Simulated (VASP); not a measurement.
# CaBeBC (P3m1) in VASP: settings compared

The runs below take CaBeBC through relaxation of cell and atoms, with PBE+D3(BJ), PBE+D4.

Everything below comes from runs of VASP 6.6.1. Logs are shortened: lines on timing, memory, paths and dates and some standing lists are left out, and cuts for length are marked.

## Step 1: The structure

Symmetry: P3m1, No. 156, trigonal system. The conventional cell has a = 3.309 Å, b = 3.309 Å, c = 5.130 Å, α = 90.00°, β = 90.00°, γ = 120.00°. Around Ca (site symmetry 3m) lie 3 C at 2.59 Å and 3 B at 2.73 Å. Be (site symmetry 3m) is surrounded by 3 C at 1.99 Å and 3 B at 2.10 Å. B (site symmetry 3m) has 1 C at 1.43 Å as nearest neighbours. Around C (site symmetry 3m) lie 1 B at 1.43 Å.

The cell was built by a generator and needn't be a form met in nature.

## Step 2: Relaxation of cell and atoms, PBE+D3(BJ)

INCAR

```
  PREC = Accurate
  ENCUT = 600
  EDIFF = 1E-6
  ISMEAR = -1
  SIGMA = 0.05
  LREAL = False
  LASPH = True
  NELM = 60
  ALGO = Normal
  ISIF = 3
  LWAVE = False
  LCHARG = False
  GGA = PE
  IVDW = 12
  IBRION = 2
  NSW = 40
  EDIFFG = -0.01
```

KPOINTS

```
regular mesh
0
Gamma
  7 7 4
```

POSCAR

```
CaBeBC
1.0
    3.3087300000      0.0000000000      0.0000000000
   -1.6543600000      2.8654400000      0.0000000000
    0.0000000000      0.0000000000      5.1304400000
Ca Be B C
1 1 1 1
Direct
    0.3333300000      0.6666700000      0.5285500000
    0.0000000000      0.0000000000      0.9787300000
    0.6666700000      0.3333300000      0.1480200000
    0.6666700000      0.3333300000      0.8683300000
```

Potentials or basis: VASP PAW PBE potentials, release 64 (Ca_sv, Be, B, C).

The run is started by

```console
> cat potpaw_PBE.64/Ca_sv/POTCAR potpaw_PBE.64/Be/POTCAR potpaw_PBE.64/B/POTCAR potpaw_PBE.64/C/POTCAR > POTCAR
> mpirun -np 1 vasp_std > vasp.out
```

OUTCAR:

```text
PREC = Accurate
   ENCUT = 600
   EDIFF = 1E-6
   ISMEAR = -1
   LREAL = False
   LASPH = True
   NELM = 60
   ISIF = 3
   GGA = PE
   IVDW = 12
   IBRION = 2
   NSW = 40
   EDIFFG = -0.01
 IVDW          = 12

 ion  position               nearest neighbor table
   1  0.333  0.667  0.529-   4 2.59   4 2.59   4 2.59
   2  0.000  0.000  0.979-   4 1.99   4 1.99   4 1.99   3 2.10   3 2.10   3 2.10
   3  0.667  0.333  0.148-   4 1.43   2 2.10   2 2.10   2 2.10
   4  0.667  0.333  0.868-   3 1.43   2 1.99   2 1.99   2 1.99   1 2.59   1 2.59   1 2.59

  LATTYP: Found a hexagonal cell.
 ALAT       =     3.3087300000
 C/A-ratio  =     1.5505768074

  Lattice vectors:

 A1 = (   3.3087300000,   0.0000000000,   0.0000000000)
 A2 = (  -1.6543600000,   2.8654400000,   0.0000000000)
 A3 = (   0.0000000000,   0.0000000000,   5.1304400000)

Analysis of symmetry for initial positions (statically):
=====================================================================
 Subroutine PRICEL returns:
 Original cell was already a primitive cell.

 Routine SETGRP: Setting up the symmetry group for a
 hexagonal supercell.

 Subroutine GETGRP returns: Found  2 space group operations
 (whereof  2 operations were pure point group operations)
 out of a pool of 24 trial point group operations.

The static configuration has the point symmetry C_1h.

Analysis of symmetry for dynamics (positions and initial velocities):
=====================================================================
 Subroutine PRICEL returns:
 Original cell was already a primitive cell.

 Routine SETGRP: Setting up the symmetry group for a
 hexagonal supercell.

 Subroutine GETGRP returns: Found  2 space group operations
 (whereof  2 operations were pure point group operations)
 out of a pool of 24 trial point group operations.

The dynamic configuration has the point symmetry C_1h.

 Subroutine INISYM returns: Found  2 space group operations
 (whereof  2 operations are pure point group operations),
 and found     1 'primitive' translations

----------------------------------------------------------------------------------------

                                     Primitive cell

  volume of cell :      48.6415

  direct lattice vectors                    reciprocal lattice vectors
     3.308730000  0.000000000  0.000000000     0.302230765  0.174492744  0.000000000
    -1.654360000  2.865440000  0.000000000     0.000000000  0.348986543  0.000000000
     0.000000000  0.000000000  5.130440000     0.000000000  0.000000000  0.194915056

  length of vectors
[... 95 lines left out ...]
   TEBEG  =    0.0;   TEEND  =   0.0 temperature during run
   PSTRESS=    0.0 pullay stress
   NELECT =      19.0000    total number of electrons
   NUPDOWN=      -1.0000    fix difference up-down
   EMIN   =  10.00;   EMAX   =-10.00  energy-range for DOS
   EFERMI =   0.00;   METHOD = LEGACY
   ISMEAR =    -1;   SIGMA  =   0.05  broadening in eV -4-tet -1-fermi 0-gaus
   EFERMI_NEDOS =   21; number of points for ismear=-14 and -15
   IALGO  =     38    algorithm
   IMIX   =      4    mixing-type and parameters
     AMIX     =   0.40;   BMIX     =  1.00
     AMIX_MAG =   1.60;   BMIX_MAG =  1.00
  volume/ion in A,a.u.               =      12.16        82.06
  Fermi-wavevector in a.u.,A,eV,Ry     =   1.196714  2.261461 19.485227  1.432124
  Thomas-Fermi vector in A             =   2.332647
   LORBIT       =      0    0 simple, 1 ext, 2 COOP (PROOUT), +10 PAW based schemes
   GGA     = PE    functional components
   LHFCALC =     F    Hartree Fock is set to
   AEXX    =    0.0000 exact exchange contribution
   IVDW    =    12    specifies the selected vdW correction
   LEPSILON=     F    determine dielectric tensor
   LRPA    =     F    only Hartree local field effects (RPA)
 conjugate gradient relaxation of ions
 non-spin polarized calculation
  energy-cutoff  :      600.00
  volume of cell :       48.64
 maximum number of plane-waves:      1641
   NGX = 13   NGY = 13   NGZ = 21

--------------------------------------- Ionic step        1  -------------------------------------------

 number of electron      19.0000000 magnetization

 Free energy of the ion-electron system (eV)
  ---------------------------------------------------
  ext. energy  EPLUGINS =         0.00000000
  ---------------------------------------------------
  free energy    TOTEN  =       -21.56084294 eV

  energy without entropy =      -21.55539567  energy(sigma->0) =      -21.55811931

------------------------ aborting loop because EDIFF is reached ----------------------------------------

 Edisp (eV)   -1.02345

 E8    (eV) :    -0.4172
[... 111 lines left out ...]
  FREE ENERGIE OF THE ION-ELECTRON SYSTEM (eV)
  ---------------------------------------------------
  free  energy   TOTEN  =       -22.5986708471 eV

  energy  without entropy=      -22.5933267220  energy(sigma->0) =      -22.59599878

[... ionic steps 4 to 8 ...]

--------------------------------------- Ionic step        9  -------------------------------------------

 number of electron      18.9999999 magnetization

------------------------ aborting loop because EDIFF is reached ----------------------------------------
[... 79 lines left out ...]
--------------------------------------- Ionic step       11  -------------------------------------------

 number of electron      18.9999999 magnetization

 Free energy of the ion-electron system (eV)
  ---------------------------------------------------
  ext. energy  EPLUGINS =         0.00000000
  ---------------------------------------------------
  free energy    TOTEN  =       -21.54113871 eV

  energy without entropy =      -21.53597553  energy(sigma->0) =      -21.53855712

 E-fermi :   4.5967     XC(G=0): -10.4595

 val. band max:        4.5013070341   @ k =  -0.4286   0.4286   0.0000
 cond. band min:       4.6543002899   @ k =  -0.2857  -0.1429   0.2500
 fundamental gap:      0.1529932558
 Fermi energy:         4.5967206361

 k-point     1 :       0.0000    0.0000    0.0000
  band No.  band energies     occupation
      1     -35.2106      2.00000
      2     -16.3205      2.00000
      3     -16.0022      2.00000
      4     -16.0022      2.00000
      5      -8.4711      2.00000
      6      -0.8764      2.00000
      7       0.6830      2.00000
      8       3.1933      2.00000
      9       3.1934      2.00000
     10       7.0667      0.00000
     11       9.1250      0.00000
     12       9.1250      0.00000
     13       9.4031      0.00000
[... 354 lines left out ...]
  band No.  band energies     occupation
      1     -35.1520      2.00000
      2     -16.4256      2.00000
      3     -16.2302      2.00000
      4     -16.0924      2.00000
      5      -7.7044      2.00000
      6      -0.8247      2.00000
      7       0.1948      2.00000
      8       2.2501      2.00000
      9       2.7755      2.00000
     10       5.2073      0.00001
     11       7.2815      0.00000
     12       8.3045      0.00000
     13       9.5180      0.00000

 [... further k-points ...]

------------------------ aborting loop because EDIFF is reached ----------------------------------------

 Edisp (eV)   -1.05984

 E8    (eV) :    -0.4321
[... 27 lines left out ...]
  FREE ENERGIE OF THE ION-ELECTRON SYSTEM (eV)
  ---------------------------------------------------
  free  energy   TOTEN  =       -22.6009815959 eV

  energy  without entropy=      -22.5958184117  energy(sigma->0) =      -22.59840000

 reached required accuracy - stopping structural energy minimisation
```

Wall time 2.9 min (1 thread of Intel Xeon Platinum 8488C (Sapphire Rapids), shared host); peak memory 0.24 GiB.

What came out:

| Property | Result |
| --- | --- |
| Free energy | -22.6010 eV |
| Relaxed volume | 11.75 Å³/atom |
| Relaxed cell | a = 3.266 Å, b = 3.266 Å, c = 5.087 Å, α = 90.00°, β = 90.00°, γ = 120.00° |
| Space group after relaxing (to 0.05 Å) | P3m1 (No. 156) |
| Energy gained by relaxing | 4.2 meV/atom |
| Ionic steps | 11 |
| Pressure after relaxing | 0.0 GPa |
| Largest force after relaxing | 0.006 eV/Å |
| Band gap on the k mesh | none (metal or under the smearing width) |
| Dispersion energy per atom | -0.265 eV |

Forces in eV/Å, atoms in the order of the input:
```
Ca   0.000  0.000  0.005
Be   0.000  0.000 -0.006
B    0.000  0.000 -0.005
C    0.000  0.000  0.006
```

Stress tensor (GPa, compression positive):
```
 0.02  0.00  0.00
 0.00  0.02  0.00
 0.00  0.00 -0.09
```

The path:
```tsv
step	energy change (eV)	largest force (eV/Å)	pressure (GPa)	volume (Å³)
1	0.0000	0.0166	-3.15	48.64
2	-0.0139	0.4506	0.67	46.98
3	-0.0144	0.3854	0.09	47.22
4	-0.0013	0.9603	0.01	46.44
5	-0.0166	0.0171	0.04	47.00
6	-0.0166	0.0138	0.06	47.01
7	-0.0167	0.0109	-0.07	47.05
8	-0.0167	0.0115	-0.10	47.06
9	-0.0167	0.0201	-0.03	47.03
10	-0.0167	0.0216	-0.03	47.03
11	-0.0167	0.0060	-0.01	47.01
```

Final structure:
```yaml
crystal:
  lattice:
    - [3.26637, 0.00000, 0.00000]
    - [-1.63318, 2.82876, 0.00000]
    - [0.00000, 0.00000, 5.08747]
  atoms:
    - { symbol: Ca, position: [0.33333, 0.66667, 0.52820] }
    - { symbol: Be, position: [0.00000, 0.00000, 0.97852] }
    - { symbol: B, position: [0.66667, 0.33333, 0.14923] }
    - { symbol: C, position: [0.66667, 0.33333, 0.86768] }
```

Caveat: pairwise dispersion overbinds metals, which lowers pressure and volume.

(Part 1 of 2 ends here.)
